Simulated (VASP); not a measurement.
```
CELL_PARAMETERS angstrom
      0.00000     2.28010     2.28010
      2.28010     0.00000     2.28010
      2.28010     2.28010     0.00000
ATOMIC_POSITIONS crystal
  Ta 0.00000 0.00000 0.00000
  C  0.50000 0.50000 0.50000
```

Computed with TPSS meta-GGA, VASP's PBE PAW potentials (set 64) (plane waves; VASP 6.6.1). Settings: 520 eV cut-off, 14×14×14 Γ-centred mesh, first-order Methfessel-Paxton smearing of 0.10 eV, potentials Ta_pv C.

Unless said otherwise, spin-orbit coupling is left out, though it shifts the bands of the heavy elements here.

Problem. Predict the energy per atom (σ→0), pressure, band gap (on the k-mesh) with the smallest direct gap where there is one.

Solution. 
The band gap (on the k-mesh) comes out as none (metal, semimetal or under 0.01 eV). The energy per atom (σ→0) is -12.613 eV/atom. The pressure is -16.92 GPa.

Total energies compare only between runs with the same potentials, cut-off and functional.

The compound is TaC in the rock salt structure. This cell is one point of a volume scan, at 1.06 of the reference volume. The electron count is odd and the run is not spin-polarised, which forces a metal.
